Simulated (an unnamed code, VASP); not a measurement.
# SnSe2 in two plane-wave programs, part 2 of 2

One calculation is typed for both programs; each brings its own data sets. How far apart do they land? The cell is taken from a series of runs on this material, whose earlier steps may have relaxed, scaled, displaced or heated it; both programs get it as it stands.

VASP 6.6.1 and the unnamed code.

So far: The starting structure; VASP: zone-centre phonons, PBE, pair 1.

**3. The unnamed code: zone-centre phonons, PBE, pair 1**

Level of this step: the unnamed code beside VASP: Kohn-Sham DFT, plane waves, PBE (unnamed code).

The unnamed code runs on its PAW soft_1 files.

The same cell, functional, mesh and smearing now go to the unnamed code, which takes its cutoff from its data sets.

input.yaml reads:

```yaml
crystal:
  lattice:
    - [3.794194891, 0.0, 0.0]
    - [-1.8970974455, 3.4501626206, 0.0]
    - [0.0, 0.0, 30.46]
  atoms:
    - { symbol: Sn, position: [0.3336088249, 0.6672176498, 0.3282994091] }
    - { symbol: Se, position: [0.6665289209, 0.3330578417, 0.3847429996] }
    - { symbol: Se, position: [0.6665289209, 0.3330578417, 0.2718558186] }
  periodic: [true, true, false]
kpoints:
  mp_grid: { grid: [12, 12, 1] }
hamiltonian:
  xc: pbe
  pseudopotentials: { kind: paw, paw: { folder: soft_1 } }
scf:
  occupations: { method: gaussian, width: 0.1 }
output:
  eigenvalues: true
phonons:
  method: dfpt
```

The run is started by

```sh
$ dft run input.yaml --threads 4 --pin off --max-ram 16384MiB --backend cpu --events-out ev --progress --plain --runs-dir out
```

Numbers of over 12 decimals in the logs are rounded to 6 here.

The program printed:

```text
Warning: crystal.symmetry: narrowed to the stabiliser of the run's FFT grids — unitary ops 4 → 2. A phonons.method: dfpt run fills in the rows of the dynamical matrix that it does not solve by its symmetry operations, which is exact only for operations that map its FFT grids onto themselves: filled in by any other, the frequencies could depend on the order in which like atoms are typed, or, by more than the grids' own error, on where the crystal sits among the grids' points. Excluded: 2 operations. The run can therefore solve more perturbations, solve them on more k-points, or both, and cost more. [rest of the remark cut]
Engine: dft, aarch64-unknown-linux-gnu
Pseudopotentials: kind: paw
Pseudopotential: Sn, paw, valence charge 14, recommended cutoff 420 eV (normal), soft_1/Sn.paw
Pseudopotential: Se, paw, valence charge 16, recommended cutoff 420 eV (normal), soft_1/Se.paw
Functional definition: PBE
  parameter kappa = 0.804
  parameter beta = 0.066725
  exchange = pbe_x(kappa = kappa, mu = beta*pi^2/3)
  correlation = pbe_c(beta = beta)
Crystal: 3 atoms, lattice volume = 398.739 Å³
Basis set: ecut = 420 eV, 7825 PW (Γ), exchange–correlation on 54×54×432 points (8 copies of the dense FFT grid, shifted against one another)
Bands: 28, of which v1, the nominal top of the filled ones, is band 23 counted from 1 (22 counted from 0)
Symmetry: 4 space group operations
k-points: 43 of 144 (irreducible under 2 space group operations, time reversal used)
Non-local potential: Sn, projectors of the file, l = 0: 2, l = 1: 2, l = 2: 2, l = 3: 1
Non-local potential: Se, projectors of the file, l = 0: 2, l = 1: 2, l = 2: 3, l = 3: 1
PAW form: soft (Blöchl's): semilocal exchange-correlation on the pseudo side does not see the compensation charge
PAW one-centre angular grid: Sn, 590 points (default); XC on 64 Gauss nodes
PAW one-centre angular grid: Se, 590 points (default); XC on 64 Gauss nodes
Initial density: superposition of atomic densities (neutral atoms: chi_scale 0, normalization atom)
Initial wavefunctions: pseudopotential atomic-orbital guess
Functional: x = pbe(κ = 0.804, μ = 0.219515), c = pbe(β = 0.066725)
SCF iter   1: F=—  HF=-16963.023019 eV  |F-HF|=—  |Δ(HF+E_count)|=         —  Δρ=1.36e-2  dr2=1.44e0  ethr=3.10e-3  ⟨swp⟩=14.4  Hψ=7910  notcnv=0
preconditioner: auto → Resta (q_TF=auto, 1.904 Å⁻¹)  ε∞=1.6  [insulator: Δε(μ)=0.258 eV  Ē_g=9.333 eV  σ=0.100 eV  W_gap=0.93  n_scr=40 (ndim 8)  ℏωp=7.4 eV  f_vac=0.763  D(μ)=0.05/eV (n_scr^D=0)  ε∞_Penn≈1.6  vacuum switching on, ρ_ref=6.3e-3 e/Å³]
SCF iter   2: F=—  HF=-16962.674797 eV  |F-HF|=—  |Δ(HF+E_count)|=   3.48e-1  Δρ=5.91e-3  dr2=2.20e-1  ethr=3.10e-3  ⟨swp⟩=4.6  Hψ=2640  notcnv=0  defer=36
preconditioner: auto → LDOS  [insulator: Δε(μ)=0.101 eV  Ē_g=9.058 eV  σ=0.100 eV  W_gap=0.51  n_scr=40 (ndim 8)  ℏωp=7.4 eV  f_vac=0.765  D(μ)=0.75/eV (n_scr^D=4)  ε∞_Penn≈1.7  β→1.0]
SCF iter   3: F=—  HF=-16962.646776 eV  |F-HF|=—  |Δ(HF+E_count)|=   2.80e-2  Δρ=2.40e-3  dr2=7.06e-2  ethr=4.78e-4  ⟨swp⟩=4.2  Hψ=3017  notcnv=0  defer=33
SCF iter   4: F=—  HF=-16962.633593 eV  |F-HF|=—  |Δ(HF+E_count)|=   1.32e-2  Δρ=6.35e-4  dr2=2.64e-3  ethr=1.54e-4  ⟨swp⟩=2.4  Hψ=1753  notcnv=0  defer=32
SCF iter   5: F=—  HF=-16962.632914 eV  |F-HF|=—  |Δ(HF+E_count)|=   6.79e-4  Δρ=1.49e-4  dr2=7.90e-5  ethr=5.74e-6  ⟨swp⟩=4.0  Hψ=2995  notcnv=0  defer=32
SCF iter   6: F=—  HF=-16962.632954 eV  |F-HF|=—  |Δ(HF+E_count)|=   4.02e-5  Δρ=5.12e-5  dr2=6.14e-6  ethr=1.72e-7  ⟨swp⟩=2.2  Hψ=2217  notcnv=0  defer=32
SCF iter   7: F=—  HF=-16962.632966 eV  |F-HF|=—  |Δ(HF+E_count)|=   1.21e-5  Δρ=9.08e-6  dr2=2.99e-7  ethr=1.33e-8  ⟨swp⟩=4.0  Hψ=2185  notcnv=0  defer=32
SCF iter   8: F=—  HF=-16962.633006 eV  |F-HF|=—  |Δ(HF+E_count)|=   4.02e-5  Δρ=1.78e-6  dr2=1.35e-8  ethr=6.50e-10  ⟨swp⟩=3.4  Hψ=2679  notcnv=0  defer=32
SCF iter   9: F=—  HF=-16962.633006 eV  |F-HF|=—  |Δ(HF+E_count)|=   2.22e-8  Δρ=4.62e-7  dr2=9.59e-10  ethr=2.94e-11  ⟨swp⟩=3.7  Hψ=2419  notcnv=0  defer=32
SCF iter  10: F=—  HF=-16962.633006 eV  |F-HF|=—  |Δ(HF+E_count)|=   1.86e-9  Δρ=1.34e-7  dr2=8.15e-11  ethr=2.09e-12  ⟨swp⟩=3.9  Hψ=2717  notcnv=0  defer=32
SCF iter  11: F=-16962.633006 eV  HF=-16962.633006 eV  |F-HF|=1.38e-10  |Δ(HF+E_count)|=  1.67e-10  Δρ=3.01e-8  dr2=4.61e-12  ethr=1.00e-12  ⟨swp⟩=19.3  Hψ=8611  notcnv=0
SCF 1 converged in 11 iterations: F = -16962.633006 eV  dr2 = 4.61e-12
  greatest PAW one-centre occupation: 1.000 electrons in one spin orbital (limit 2), on the Se atom at site 2 (counted from 0), in its partial waves of l = 2
DFPT response loops at Γ: preconditioner auto → none (partly filled bands, converged f_vac=0.767); β = 0.50; Broyden in place of MSR1
SCF converged after 11 iterations
Free energy (F): -16962.633006 eV
Harris-Foulkes:  -16962.633006 eV  (|F-HF|=1.38e-10)
Internal energy: -16962.629864 eV  (E = F + TS)
E sigma→0 (E₀):  -16962.631435 eV
Entropy (-TS):   -0.003142 eV (-1.047 meV/atom)
Fermi energy:    -5.779966 eV
--- Per-component energies (eV) ---
  E_band       = -1505.599646
  E_kinetic    = 386.258785
  E_local      = -92509.701686  (includes V_loc(G=0)·N_el)
  E_nonlocal   = -563.589313
  E_hartree    = 46071.011352
  E_xc         = -293.466453
  E_vxc        = -257.571192  (∫ρ·V_xc dr)
  E_paw        = -8631.512731  (= ΣΔE_a)
  E_vpaw       = -703.018397  (= ΣTr[D̂ρ^β])
  E_aug_tail   = -0.000432  (compensation charges beyond the density's cutoff)
  E_ewald      = 38578.370614
  E_smearing   = -0.003142  (= −TS)
  E_closure    = 0.000000  (closes the sum)
  Σ components = -16962.633006   (vs F -16962.633006, Δ=0.00e0)
--- Band table (eV; the first three rows and the last of 43) ---
  k-point 0: bands = [... 19 lower, -6.7981, -6.5544, -5.9588, -5.7368, -5.5190, -2.4903, -2.0865, -1.6651, ... 1 higher]
  k-point 1: bands = [... 19 lower, -7.2527, -6.6585, -6.2870, -5.7765, -5.0467, -2.2963, -2.1146, -1.5383, ... 1 higher]
  k-point 2: bands = [... 19 lower, -7.5232, -6.9158, -6.6867, -5.8811, -4.6224, -2.6200, -1.4342 (-1.4342°), -1.2491, ... 1 higher]
  k-point 42: bands = [... 19 lower, -9.1663, -8.9631, -7.3421, -6.0872, -4.9722, -2.8538, -1.2847, -0.6598, ... 1 higher]
  ° read free of the cell's end (the report's vacuum.weakly_bound_levels)
--- Phonons (Γ-DFPT): 9 representative perturbations + reference, on 43 of 144 k-points (Σ response iterations 36) ---
  ASR residual: 1.072e-4 → 0.000e0 eV/Å²; symmetrization residual: 2.451e-5 eV/Å²
  The last average, over the group as it would stand without the narrowing to the FFT grids, took up to 1.446e-5 eV/Å² of the zone centre's force constants
  ASR residual per site (eV/Å²): 1.07e-4 3.25e-5 1.73e-5
  Γ frequencies (cm⁻¹): -96.74 -88.26 0.00 0.00 0.00 113.79 125.82 198.36 214.07
  non-analytic LO–TO correction: not included (Born effective charges unavailable; polar crystals: no LO–TO splitting at Γ)
```

The job ended after 2.6 min (4 threads of Arm Neoverse V1, shared host; peak memory 1.9 GiB).

**4. Side by side**

Known differences besides the potentials themselves: the unnamed code cuts the interaction across the vacuum, VASP repeats the sheet without a dipole correction; the data sets hold 46 valence electrons in the unnamed code (on its PAW soft_1 files) and 26 in VASP; the cutoff is 420 eV in the unnamed code and 500 eV in VASP. Total energies have different zeros and are not compared.

Compared:

```tsv
quantity	unnamed code	VASP	difference
optical mode 1 (imaginary, printed as negative) (cm⁻¹)	-96.7	-96.8	0.0
optical mode 2 (imaginary, printed as negative) (cm⁻¹)	-88.3	-88.5	+0.2
optical mode 3 (cm⁻¹)	113.8	113.7	+0.08 %
optical mode 4 (cm⁻¹)	125.8	126.0	-0.13 %
optical mode 5 (cm⁻¹)	198.4	198.7	-0.17 %
optical mode 6 (cm⁻¹)	214.1	214.4	-0.13 %
```

Modes are paired by rising frequency, not by their patterns, so a pair may set unlike modes beside each other; they are those without the splitting of longitudinal modes. Where the cell holds vacuum, a pressure given here is an average over it and none of the material.

**5. VASP: zone-centre phonons, PBE, pair 2**

Second derivatives magnify differences that forces hide, and they need a tight electronic threshold.

INCAR reads:

```
SYSTEM = SnSe2
PREC = Accurate
ENCUT = 500
EDIFF = 1E-08
NELM = 120
ISMEAR = 0
SIGMA = 0.1
LREAL = .FALSE.
ALGO = Normal
GGA = PE
NBANDS = 19
LORBIT = 11
LWAVE = .FALSE.
LCHARG = .FALSE.
ISIF = 2
IBRION = 8
LASPH = .TRUE.
GGA_COMPAT = .FALSE.
EFERMI = MIDGAP
NELMDL = -8
KPAR = 2
```

POSCAR reads:

```
SnSe2
1.0
    3.9080207378      0.0000000000      0.0000000000
   -1.9540103689      3.3844452374      0.0000000000
    0.0000000000      0.0000000000     30.4600000000
Sn Se
1 2
Direct
    0.3333333333      0.6666666667      0.3282994091
    0.6666666666      0.3333333334      0.3846296481
    0.6666666666      0.3333333334      0.2719691702
```

KPOINTS reads:

```
Automatic mesh
0
Gamma
12 12 1
0 0 0
```

Potentials, in the order of the species: Sn_d and Se (PBE family, release 64).

The run is started by

```sh
$ mpirun -np 2 vasp_std
```

The program printed:

```text
[... set-up lines as in an earlier step ...]
 entering main loop
       N       E                     dE             d eps       ncg     rms          rms(c)
DAV:   1     0.172343583942E+03    0.17234E+03   -0.10036E+04   874   0.977E+02
DAV:   2     0.101787844613E+02   -0.16216E+03   -0.15906E+03  1013   0.208E+02
DAV:   3    -0.107122837543E+02   -0.20891E+02   -0.20744E+02   885   0.854E+01
DAV:   4    -0.113918201780E+02   -0.67954E+00   -0.67793E+00   924   0.186E+01
[...]
DAV:  24    -0.110195949641E+02   -0.38235E-07    0.16538E-09   699   0.617E-05    0.149E-05
DAV:  25    -0.110195949893E+02   -0.25205E-07    0.16184E-09   699   0.523E-05    0.518E-06
DAV:  26    -0.110195949941E+02   -0.47648E-08    0.19235E-09   627   0.266E-05
   1 F= -.11019595E+02 E0= -.11018364E+02  d E =-.246125E-02
 Linear response reoptimize wavefunctions to high precision
DAV:   1    -0.110195949954E+02   -0.12942E-08    0.19687E-09   676   0.164E-05
DAV:   2    -0.110195949955E+02   -0.58208E-10    0.19652E-09   487   0.935E-06
[...]
RMM:  11    -0.796911601319E-01   -0.10008E-06    0.66899E-09  5775   0.217E-05    0.518E-06
RMM:  12    -0.796911913882E-01   -0.31256E-07    0.28908E-08  5708   0.110E-05    0.183E-06
RMM:  13    -0.796911867821E-01    0.46061E-08   -0.85186E-10  5402   0.334E-06    0.802E-07
 first order change of Fermi-energy  -0.26112E-04
 force on displaced ion       2 direction 1 :   0.476  -0.000  -0.000
 Linear response progress:
  Degree of freedom:   4/  4
       N       E                     dE             d eps       ncg     rms          rms(c)
RMM:   1    -0.114705149760E+00   -0.11471E+00    0.56925E-02  1571   0.139E+00
RMM:   2    -0.112299240584E+00    0.24059E-02   -0.31440E-03  1314   0.265E-01    0.893E-02
RMM:   3    -0.112091712791E+00    0.20753E-03   -0.30239E-04  1405   0.896E-02    0.463E-02
RMM:   4    -0.112025398708E+00    0.66314E-04   -0.79795E-05  1399   0.414E-02    0.278E-02
[...]
RMM:  16    -0.112033874180E+00   -0.19411E-07    0.22754E-08  1481   0.298E-05    0.370E-06
RMM:  17    -0.112033894651E+00   -0.20471E-07   -0.55746E-08  1449   0.289E-05    0.239E-06
RMM:  18    -0.112033894580E+00    0.70773E-10    0.10346E-08  1384   0.993E-06    0.117E-06
 first order change of Fermi-energy   0.14110E+00
 force on displaced ion       2 direction 3 :  -0.000   0.000  -8.677
 Linear response finished
```

Hardware: 2 MPI ranks of Intel Xeon Platinum 8488C (Sapphire Rapids), shared host.

OUTCAR, selected parts (step 5):

```text
  Total       -1.9398077     -1.9398077      0.0310294      0.0000000      0.0000000      0.0000000
  in kB       -7.7142731     -7.7142731      0.1233985      0.0000000      0.0000000      0.0000000
  external PRESSURE =      -5.1017159 kB  Pullay stress =       0.0000000 kB

 POSITION                                       TOTAL-FORCE (eV/Angst)
 -----------------------------------------------------------------------------------
     -0.00000      2.25630     10.00000        -0.000000     -0.000000      0.000000
      1.95401      1.12815     11.71582         0.000000      0.000000      0.012734
      1.95401      1.12815      8.28418        -0.000000      0.000000     -0.012734
 -----------------------------------------------------------------------------------
    total drift:                                0.000000     -0.000000      0.000087

[... 2 further parts left out ...]
```

**6. The unnamed code: zone-centre phonons, PBE, pair 2**

The same cell, functional, mesh and smearing now go to the unnamed code, which takes its cutoff from its data sets.

The cell is taken from a series of runs on this material, whose earlier steps may have relaxed, scaled, displaced or heated it; both programs get it as it stands.

input.yaml, the sections that differ from step 3:

```yaml
crystal:
  lattice:
    - [3.9080207378, 0.0, 0.0]
    - [-1.9540103689, 3.3844452374, 0.0]
    - [0.0, 0.0, 30.46]
  atoms:
    - { symbol: Sn, position: [0.3333333333, 0.6666666667, 0.3282994091] }
    - { symbol: Se, position: [0.6666666667, 0.3333333333, 0.384629648] }
    - { symbol: Se, position: [0.6666666667, 0.3333333333, 0.2719691701] }
  periodic: [true, true, false]
# kpoints, hamiltonian, scf, output, phonons: as in step 3
```

The run is started by

```sh
$ dft run input.yaml --threads 4 --pin off --max-ram 16384MiB --backend cpu --events-out ev --progress --plain --runs-dir out
```

The program printed:

```text
[...]
Crystal: 3 atoms, lattice volume = 402.879 Å³
Basis set: ecut = 420 eV, 7949 PW (Γ), exchange–correlation on 54×54×432 points (8 copies of the dense FFT grid, shifted against one another)
Bands: 28, of which v1, the nominal top of the filled ones, is band 23 counted from 1 (22 counted from 0)
Symmetry: 12 space group operations
[...]
k-point 42: bands = [... 19 lower, -9.0794, -8.9820, -7.3665, -6.1010, -4.9024, -2.8218, -1.0903, -0.5302, ... 1 higher]
  ° read free of the cell's end (the report's vacuum.weakly_bound_levels)
[...]
ASR residual: 1.155e-4 → 0.000e0 eV/Å²; symmetrization residual: 1.760e-5 eV/Å²
[...]
ASR residual per site (eV/Å²): 1.16e-4 6.42e-5 3.63e-5
  Γ frequencies (cm⁻¹): -96.37 -96.37 0.00 0.00 0.00 119.02 119.02 198.44 216.98
[...]
[key lines of the parts left out:]
SCF converged after 10 iterations
Free energy (F): -16962.636756 eV
Fermi energy:    -5.816574 eV
```

Run time: 1.8 min. Hardware: 4 threads of Arm Neoverse V1, shared host; peak memory 1.9 GiB.

**7. Side by side**

What differs besides the data sets and the points named for the pairs above, as far as they apply: the data sets hold 46 valence electrons in the unnamed code (on its PAW soft_1 files) and 26 in VASP. Total energies have different zeros and are not compared.

The two programs side by side:

```tsv
quantity	unnamed code	VASP	difference
optical mode 1 to 2 (imaginary, printed as negative) (cm⁻¹)	-96.4	-96.8	+0.4
optical mode 3 to 4 (cm⁻¹)	119.0	119.9	-0.75 %
optical mode 5 (cm⁻¹)	198.4	198.7	-0.13 %
optical mode 6 (cm⁻¹)	217.0	217.7	-0.31 %
```

Modes are paired by rising frequency, not by their patterns, so a pair may set unlike modes beside each other; they are those without the splitting of longitudinal modes. Where the cell holds vacuum, a pressure given here is an average over it and none of the material.

**8. What came out**

- r.m.s. difference of the optical zone-centre modes, each program's sorted by frequency (zone-centre phonons, PBE, pair 1): 0.21 cm⁻¹
- r.m.s. difference of the optical zone-centre modes, each program's sorted by frequency (zone-centre phonons, PBE, pair 2): 0.65 cm⁻¹
- difference in optical mode 3 to 4 (zone-centre phonons, PBE, pair 2): -0.7 %

What this shows: The r.m.s. difference of the optical zone-centre modes, each program's sorted by frequency is 0.21 cm⁻¹ (zone-centre phonons, PBE, pair 1). The data sets hold unlike numbers of valence electrons (46 in the unnamed code and 26 in VASP), so part of the differences may come from the potentials. Among the rows given in per cent, the largest difference of the zone-centre phonons, PBE, pair 2 pair is in optical mode 3 to 4, -0.7 %. Such differences can come from data sets, numerical settings and the points named under the comparisons, not from the functional's error against experiment.

[Lines on the potential files, build, host, timing and source positions are cut from VASP's logs without a mark.]

[Logs are printed without paths, hosts, clocks, repeated set-up lines and the standing remarks that a program may print on its own settings, such as how far it seeks lower states.]

[Hosts, paths, dates, database ids (printed as entryN), source tags and the programs' standing remarks are cut or masked in the printed files.]

[VASP runs that did not converge can be left out without a line of their own.]
